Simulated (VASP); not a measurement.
Method: PBEsol GGA, VASP's PBE PAW potentials (set 64) (plane waves; VASP).

Input for VASP

### KPOINTS
```
Regular mesh
0
Gamma
 7 7 7
0 0 0
```

INCAR:
```
# general
SYSTEM =ZnSe
PREC   =Accurate
ENCUT  =400
LREAL  =.FALSE.
LASPH  =.TRUE.

# electronic loop
EDIFF  =1E-6
NELM   =100
ALGO   =Normal
LMAXMIX=4

# smearing
ISMEAR =0
SIGMA  =0.05

# functional
GGA    =PS

# ions
IBRION =2
NSW    =60
ISIF   =3
EDIFFG =-0.01

# output
LWAVE  =.FALSE.
LCHARG =.FALSE.
```

**POSCAR**
```
ZnSe
1.0
  0.0000000000   2.8176410593   2.8176410593
  2.8176410593   0.0000000000   2.8176410593
  2.8176410593   2.8176410593   0.0000000000
Zn Se
1 1
Direct
  0.2500000000   0.2500000000   0.2500000000
  0.0000000000   0.0000000000   0.0000000000
```

POTCAR, in this order: Zn Se (PBE.64 set). Program: vasp_std.

Question: Estimate the energy per atom (σ→0), band gap (on the k-mesh).

Answer: 
| Property | Result |
|---|---|
| energy per atom (σ→0) | -3.385 eV/atom |
| band gap (on the k-mesh) | 1.24 eV |

OSZICAR:
```
...
DAV:   6    -0.678919154346E+01    0.28591E+00   -0.81533E-01   670   0.336E+01    0.385E+00
DAV:   7    -0.677224204939E+01    0.16949E-01   -0.22378E-01   550   0.490E+00    0.166E+00
DAV:   8    -0.677006151831E+01    0.21805E-02   -0.38057E-03   605   0.670E-01    0.477E-01
DAV:   9    -0.676981640684E+01    0.24511E-03   -0.78473E-04   613   0.420E-01    0.667E-02
DAV:  10    -0.676986199903E+01   -0.45592E-04   -0.19752E-04   638   0.186E-01    0.214E-02
DAV:  11    -0.676986146562E+01    0.53341E-06   -0.26160E-05   634   0.758E-02    0.463E-03
DAV:  12    -0.676986153991E+01   -0.74287E-07   -0.69447E-06   595   0.192E-02
   1 F= -.67698615E+01 E0= -.67698615E+01  d E =-.676986E+01
```

The structure comes from a measured ZnSe entry (F-43m) of the Crystallography Open Database, whose conditions weren't checked. It was relaxed first, which changed the volume by -7 %. Most of this comes from the entry's cell, which is too large for zinc-blende ZnSe at ambient conditions, and isn't PBEsol's error. The start is the result of an earlier pass.
